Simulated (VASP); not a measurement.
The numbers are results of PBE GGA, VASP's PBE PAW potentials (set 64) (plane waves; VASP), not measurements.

The input files of a VASP run:

**POSCAR**
```
Ge62P
11.5673960
  0.9999999586   0.0000000000   0.0000000000
  0.0000000000   0.9999999586   0.0000000000
  0.0000000000   0.0000000000   0.9999999586
Ge P
62 1
Direct
  0.4970179783   0.0012718504   0.0013807192
  0.6267005737   0.1250666463   0.1251342520
  0.7508379109   0.2488417951   0.9991017556
  0.8747388605   0.3729992009   0.1250501623
  0.7508289751   0.9990607187   0.2490239954
  0.8748636647   0.1248957841   0.3731773700
  0.0009615594   0.9989205405   0.9992684985
  0.1266807826   0.1238560405   0.1240858847
  0.2515385025   0.2491436612   0.0009523077
  0.3799575927   0.3739209905   0.1281065843
  0.5007974986   0.4990921931   0.0004558777
  0.6260471289   0.6199266624   0.1281335829
  0.7507289225   0.7483749358   0.0009608229
  0.8759373030   0.8732683810   0.1240546592
  0.2515449165   0.0007408786   0.2494124475
  0.3800220921   0.1278763475   0.3740532710
  0.5122650721   0.2563916244   0.2564148375
  0.7436628414   0.4876036520   0.2564778756
  0.8720714190   0.6198970329   0.3740849638
  0.5008013280   0.0002734439   0.4993659594
  0.6261102983   0.1278160103   0.6201565355
  0.7438664819   0.2560668652   0.4879771608
  0.8721377432   0.3738358369   0.6201682861
  0.7507481360   0.0006391445   0.7486854842
  0.8760661200   0.1237395921   0.8735400640
  0.9985470319   0.5027397210   0.0014152553
  0.1275761156   0.6228709900   0.1272338842
  0.2486950093   0.7511741082   0.0023265420
  0.3769358458   0.8722489892   0.1272059576
  0.0007370662   0.2488875461   0.2489974727
  0.1257080495   0.3731436238   0.3733110528
  0.2531897674   0.4984424504   0.2537995421
  0.3770817102   0.6228347201   0.3828235465
  0.5013652761   0.7466642115   0.2537914402
  0.6266099530   0.8741723861   0.3733923956
  0.9986557039   0.0011898669   0.5029114414
  0.1276606703   0.1270467305   0.6230272450
  0.2532332148   0.2535380486   0.4984994641
  0.3770658510   0.3826717112   0.6228531626
  0.6171525425   0.6227868614   0.6229125469
  0.7461959665   0.7465521072   0.4985121356
  0.8727533740   0.8721965078   0.6230262466
  0.2486309369   0.0021841251   0.7513969566
  0.3769842939   0.1271339279   0.8723159706
  0.5014438172   0.2536769774   0.7466426280
  0.6265790437   0.3732875953   0.8741773345
  0.7462383033   0.4984180587   0.7466608496
  0.8727012121   0.6229046436   0.8723899139
  0.9990836867   0.7484069243   0.2492556149
  0.1240690911   0.8757176706   0.3751154071
  0.9997514595   0.4990500500   0.4993234145
  0.1227103892   0.6255342349   0.6257567856
  0.2477444207   0.7521632325   0.5036804024
  0.3743070559   0.8772970456   0.6257341551
  0.9991885636   0.2490099837   0.7486900621
  0.1241002823   0.3748966950   0.8760265960
  0.2477311989   0.5033903360   0.7523315936
  0.3743682053   0.6254935007   0.8773996535
  0.4963414912   0.7521167268   0.7522926570
  0.6247963255   0.8756880696   0.8760077933
  0.9976660620   0.7511885939   0.7513292439
  0.1258262871   0.8740396329   0.8742179888
  0.4946890243   0.5051705668   0.5052532898
```

**INCAR**
```
SYSTEM  =  Ge62P
PREC  =  Normal; ENCUT  =  400; LREAL  =  Auto
LASPH  =  .TRUE.; ISYM  =  0; NELECT  =  254.0
EDIFF  =  1E-6; NELM  =  100; NELMIN  =  4
ALGO  =  Fast; LMAXMIX  =  4
ISMEAR  =  0; SIGMA  =  0.05
GGA  =  PE
ISPIN  =  2; MAGMOM  =  63*0.0317; NUPDOWN  =  2
LWAVE  =  .FALSE.; LCHARG  =  .FALSE.; LORBIT  =  11
LHYPERFINE  =  .TRUE.
```

### KPOINTS
```
Automatic mesh
0
Gamma
1 1 1
0 0 0
```

POTCAR, in this order: Ge P (PBE.64 set). Program: vasp_gam. Read from the step before: WAVECAR.

Output

### OUTCAR
```
 ion  position               nearest neighbor table
   1  0.497  0.001  0.001-  29 2.51  44 2.51   2 2.52  60 2.53
   2  0.627  0.125  0.125-   3 2.50   5 2.50   1 2.52  17 2.52
   3  0.751  0.249  0.999-  46 2.50   2 2.50   4 2.50  25 2.51
   4  0.875  0.373  0.125-   3 2.50  30 2.50  26 2.52  18 2.52
   5  0.751  0.999  0.249-  35 2.49   6 2.50   2 2.50  14 2.51
   6  0.875  0.125  0.373-   5 2.50  30 2.50  36 2.52  22 2.52
   7  0.001  0.999  0.999-  62 2.50  25 2.51  14 2.51   8 2.51
   8  0.127  0.124  0.124-   9 2.49  15 2.49   7 2.51  30 2.51
   9  0.252  0.249  0.001-   8 2.49  44 2.51  56 2.53  10 2.54
  10  0.380  0.374  0.128-  11 2.50  32 2.52  17 2.53   9 2.54
  11  0.501  0.499  0.000-  10 2.50  12 2.50  58 2.51  46 2.52
  12  0.626  0.620  0.128-  11 2.50  34 2.52  18 2.53  13 2.54
  13  0.751  0.748  0.001-  14 2.49  48 2.51  60 2.53  12 2.54
  14  0.876  0.873  0.124-  13 2.49  49 2.49   7 2.51   5 2.51
  15  0.252  0.001  0.249-   8 2.49  29 2.51  50 2.53  16 2.54
  16  0.380  0.128  0.374-  20 2.50  38 2.52  17 2.53  15 2.54
  17  0.512  0.256  0.256-   2 2.52  10 2.53  16 2.53
  18  0.744  0.488  0.256-   4 2.52  12 2.53  19 2.53
  19  0.872  0.620  0.374-  51 2.50  41 2.52  18 2.53  49 2.54
  20  0.501  0.000  0.499-  21 2.50  16 2.50  54 2.51  35 2.52
  21  0.626  0.128  0.620-  20 2.50  45 2.52  22 2.53  24 2.54
  22  0.744  0.256  0.488-   6 2.52  21 2.53  23 2.53
  23  0.872  0.374  0.620-  51 2.50  47 2.52  22 2.53  55 2.54
  24  0.751  0.001  0.749-  25 2.49  42 2.51  60 2.53  21 2.54
  25  0.876  0.124  0.874-  55 2.49  24 2.49   7 2.51   3 2.51
  26  0.999  0.503  0.001-  27 2.51  48 2.51   4 2.52  56 2.53
  27  0.128  0.623  0.127-  28 2.50  26 2.51  49 2.51  32 2.52
  28  0.249  0.751  0.002-  62 2.50  29 2.50  27 2.50  58 2.51
  29  0.377  0.872  0.127-  28 2.50   1 2.51  15 2.51  34 2.52
  30  0.001  0.249  0.249-  31 2.49   6 2.50   4 2.50   8 2.51
  31  0.126  0.373  0.373-  32 2.49  38 2.49  30 2.49  51 2.52
  32  0.253  0.498  0.254-  31 2.49  27 2.52  10 2.52  33 2.52
  33  0.377  0.623  0.383-  63 2.39  34 2.52  32 2.52  53 2.54
  34  0.501  0.747  0.254-  35 2.49  29 2.52  12 2.52  33 2.52
  35  0.627  0.874  0.373-  41 2.49  34 2.49   5 2.49  20 2.52
  36  0.999  0.001  0.503-  37 2.51  42 2.51   6 2.52  50 2.53
  37  0.128  0.127  0.623-  43 2.50  36 2.51  55 2.51  38 2.52
  38  0.253  0.254  0.498-  31 2.49  37 2.52  16 2.52  39 2.52
  39  0.377  0.383  0.623-  63 2.39  45 2.52  38 2.52  57 2.54
  40  0.617  0.623  0.623-  63 2.39  47 2.52  41 2.52  59 2.54
  41  0.746  0.747  0.499-  35 2.49  42 2.52  19 2.52  40 2.52
  42  0.873  0.872  0.623-  61 2.50  36 2.51  24 2.51  41 2.52
  43  0.249  0.002  0.751-  62 2.50  37 2.50  44 2.50  54 2.51
  44  0.377  0.127  0.872-  43 2.50   1 2.51   9 2.51  45 2.52
  45  0.501  0.254  0.747-  46 2.49  44 2.52  21 2.52  39 2.52
  46  0.627  0.373  0.874-  45 2.49  47 2.49   3 2.50  11 2.52
  47  0.746  0.498  0.747-  46 2.49  48 2.52  23 2.52  40 2.52
  48  0.873  0.623  0.872-  61 2.50  26 2.51  13 2.51  47 2.52
  49  0.999  0.748  0.249-  14 2.49  27 2.51  50 2.53  19 2.54
  50  0.124  0.876  0.375-  53 2.51  49 2.53  15 2.53  36 2.53
  51  1.000  0.499  0.499-  23 2.50  19 2.50  52 2.51  31 2.52
  52  0.123  0.626  0.626-  57 2.50  53 2.50  51 2.51  61 2.51
  53  0.248  0.752  0.504-  52 2.50  54 2.50  50 2.51  33 2.54
  54  0.374  0.877  0.626-  53 2.50  59 2.50  20 2.51  43 2.51
  55  0.999  0.249  0.749-  25 2.49  37 2.51  56 2.53  23 2.54
  56  0.124  0.375  0.876-  57 2.51   9 2.53  55 2.53  26 2.53
  57  0.248  0.503  0.752-  52 2.50  58 2.50  56 2.51  39 2.54
  58  0.374  0.625  0.877-  59 2.50  57 2.50  11 2.51  28 2.51
  59  0.496  0.752  0.752-  58 2.50  54 2.50  60 2.51  40 2.54
  60  0.625  0.876  0.876-  59 2.51  13 2.53  24 2.53   1 2.53
  61  0.998  0.751  0.751-  62 2.50  42 2.50  48 2.50  52 2.51
  62  0.126  0.874  0.874-  43 2.50  28 2.50  61 2.50   7 2.50
  63  0.495  0.505  0.505-  33 2.39  39 2.39  40 2.39
 Subroutine IBZKPT returns following result:
 Found      1 irreducible k-points:

 Following reciprocal coordinates:
            Coordinates               Weight
  0.000000  0.000000  0.000000      1.000000
   k-points           NKPTS =      1   k-points in BZ     NKDIM =      1   number of bands    NBANDS=    160
   number of dos      NEDOS =    301   number of ions     NIONS =     63
   total plane-waves  NPLWV = 216000
   dimension x,y,z NGX =    60 NGY =   60 NGZ =   60
   dimension x,y,z NGXF=   120 NGYF=  120 NGZF=  120
...
```

OSZICAR:
```
       N       E                     dE             d eps       ncg     rms          rms(c)
DAV:   1    -0.272026849622E+03   -0.27203E+03   -0.12380E-05   784   0.718E-03    0.320E-03
RMM:   2    -0.272026849258E+03    0.36324E-06   -0.23151E-06   443   0.263E-03    0.170E-03
RMM:   3    -0.272026849228E+03    0.30016E-07   -0.92163E-07   448   0.129E-03    0.984E-04
RMM:   4    -0.272026849248E+03   -0.19152E-07   -0.22242E-07   251   0.671E-04
   1 F= -.27202685E+03 E0= -.27201127E+03  d E =-.311651E-01  mag=     2.0000
```

OUTCAR:
```
------------------------ aborting loop because EDIFF is reached ----------------------------------------
  FORCE on cell =-STRESS in cart. coord.  units (eV):
  Direction    XX          YY          ZZ          XY          YZ          ZX
  --------------------------------------------------------------------------------------
  Total       20.9625950     20.9537850     20.9338844      0.4763338     -0.4887231      0.4825081
  in kB       21.6994571     21.6903374     21.6697373      0.4930776     -0.5059023      0.4994689
  external PRESSURE =      21.6865106 kB  Pullay stress =       0.0000000 kB
  volume of cell :     1547.77
      direct lattice vectors                 reciprocal lattice vectors
    11.567395522  0.000000000  0.000000000     0.086449884  0.000000000  0.000000000
     0.000000000 11.567395522  0.000000000     0.000000000  0.086449884  0.000000000
     0.000000000  0.000000000 11.567395522     0.000000000  0.000000000  0.086449884
 POSITION                                       TOTAL-FORCE (eV/Angst)
 -----------------------------------------------------------------------------------
      5.74920      0.01471      0.01597         0.005737      0.003343      0.001291
      7.24929      1.44670      1.44748        -0.001013     -0.002520     -0.000966
      8.68524      2.87845     11.55701         0.007236     -0.005041     -0.008634
     10.11845      4.31463      1.44650         0.002234     -0.002304      0.002258
      8.68514     11.55653      2.88056         0.005931     -0.005475     -0.007487
     10.11989      1.44472      4.31669         0.004451     -0.000514      0.001728
      0.01112     11.55491     11.55893        -0.004617      0.006621      0.006242
      1.46537      1.43269      1.43535         0.017821     -0.003899     -0.004353
      2.90965      2.88194      0.01102        -0.004654      0.005334      0.006236
      4.39512      4.32529      1.48186        -0.002029      0.001443     -0.007112
      5.79292      5.77320      0.00527        -0.001232      0.005821     -0.007580
      7.24173      7.17094      1.48217        -0.002218     -0.000831     -0.001396
      8.68398      8.65675      0.01111        -0.011336      0.004427      0.001549
     10.13231     10.10144      1.43499         0.006835     -0.014504     -0.004573
      2.90972      0.00857      2.88505        -0.008395     -0.000439      0.005470
      4.39587      1.47920      4.32682         0.005066     -0.002129     -0.000788
      5.92557      2.96578      2.96605        -0.001856     -0.002692      0.007342
      8.60224      5.64030      2.96678        -0.002860      0.005118     -0.000457
     10.08760      7.17059      4.32719         0.005946     -0.002585      0.000074
      5.79297      0.00316      5.77636        -0.000508     -0.009034     -0.001176
      7.24247      1.47850      7.17360         0.000356     -0.001218     -0.001010
      8.60460      2.96203      5.64462        -0.005515      0.008466      0.000596
     10.08836      4.32431      7.17373         0.004670     -0.001798     -0.002869
      8.68420      0.00739      8.66034        -0.009640      0.003176      0.004304
     10.13380      1.43134     10.10458         0.003600     -0.001673     -0.015575
     11.55059      5.81539      0.01637        -0.002946     -0.004718     -0.000988
      1.47572      7.20500      1.47176        -0.005750     -0.004997     -0.005339
      2.87675      8.68913      0.02691         0.004318     -0.010196      0.003766
      4.36017     10.08965      1.47144         0.006556      0.006240     -0.000262
      0.00853      2.87898      2.88025         0.005052     -0.007510     -0.009908
      1.45411      4.31630      4.31824         0.001351      0.004347      0.003212
      2.92875      5.76568      2.93580        -0.006154      0.006599      0.001124
      4.36185      7.20458      4.42827        -0.006964     -0.000927     -0.001764
      5.79949      8.63696      2.93571         0.001311      0.008434      0.000575
      7.24825     10.11190      4.31918        -0.003203     -0.004440      0.001162
     11.55185      0.01376      5.81738        -0.006408      0.004055     -0.003403
      1.47670      1.46960      7.20680        -0.007543     -0.005297     -0.006301
      2.92925      2.93277      5.76634        -0.006606      0.004840      0.006746
      4.36167      4.42652      7.20479        -0.005975     -0.005004     -0.001267
      7.13885      7.20402      7.20548         0.003611      0.002415      0.000591
      8.63154      8.63566      5.76649         0.002581      0.012651      0.005912
     10.09548     10.08904      7.20679         0.001091      0.005817     -0.006899
      2.87601      0.02526      8.69171         0.008445      0.004175     -0.008609
      4.36073      1.47061     10.09042         0.007694     -0.003401      0.006807
      5.80040      2.93438      8.63671        -0.003552     -0.002896      0.010449
      7.24789      4.31797     10.11195         0.002935     -0.002000      0.000844
      8.63203      5.76540      8.63692         0.000754      0.006780      0.011421
     10.09488      7.20538     10.09128         0.008827     -0.009365      0.005260
     11.55680      8.65712      2.88324        -0.003803      0.001076      0.010971
      1.43516     10.12977      4.33911        -0.000168      0.000891      0.004706
     11.56452      5.77271      5.77587         0.006306      0.004441     -0.000418
      1.41944      7.23580      7.23838         0.003913     -0.005477     -0.007095
      2.86576      8.70057      5.82627        -0.003136      0.003919      0.009102
      4.32976     10.14804      7.23811         0.007766     -0.008496     -0.006498
     11.55801      2.88040      8.66039        -0.007528      0.008127      0.000399
      1.43552      4.33658     10.13335         0.000726      0.001651      0.003175
      2.86560      5.82292      8.70252        -0.002931      0.009787      0.005682
      4.33047      7.23533     10.14923         0.002885     -0.006524     -0.004925
      5.74138      8.70003      8.70207        -0.010107      0.005116      0.000978
      7.22727     10.12943     10.13313         0.000398      0.003924      0.003500
     11.54040      8.68930      8.69092        -0.004018     -0.007866     -0.004806
      1.45548     10.11036     10.11243         0.006165     -0.011455     -0.008282
      5.72226      5.84351      5.84446        -0.009903      0.008193      0.007269
 -----------------------------------------------------------------------------------
    total drift:                                0.006800     -0.053012     -0.026434
  FREE ENERGIE OF THE ION-ELECTRON SYSTEM (eV)
  ---------------------------------------------------
  free  energy   TOTEN  =      -272.0268492475 eV

  energy  without entropy=     -271.9956841771  energy(sigma->0) =     -272.01126671

 total charge

# of ion       s       p       d       tot
------------------------------------------
    1        1.155   1.180   0.052   2.387
    2        1.152   1.201   0.050   2.403
    3        1.150   1.212   0.052   2.413
    4        1.152   1.201   0.050   2.403
    5        1.150   1.212   0.052   2.414
    6        1.152   1.201   0.050   2.403
    7        1.152   1.198   0.051   2.402
    8        1.144   1.210   0.053   2.406
    9        1.141   1.187   0.051   2.379
   10        1.149   1.186   0.049   2.384
   11        1.150   1.206   0.051   2.407
   12        1.149   1.185   0.049   2.383
   13        1.141   1.187   0.051   2.379
   14        1.143   1.210   0.053   2.406
   15        1.141   1.187   0.051   2.379
   16        1.149   1.186   0.049   2.384
   17        1.211   1.044   0.038   2.293
   18        1.211   1.044   0.038   2.293
   19        1.149   1.185   0.049   2.383
   20        1.150   1.206   0.051   2.407
   21        1.149   1.186   0.049   2.384
...
```
(Selected blocks of OUTCAR.)

The cell is charged, with a uniform compensating background.  The supercell is sampled at Γ alone, which is coarse: total energies, pressure and levels can be off, energies of defects by several tenths of an eV.

The cell is a supercell with a defect, built from Ge (diamond): P_Ge-vac_Ge (P on a Ge site beside a Ge vacancy), charge -1. NUPDOWN = 2 holds it in a triplet, so the moment of 2 μB is imposed, not found, and the state needn't be the ground state: with an even number of electrons, a singlet is possible too.
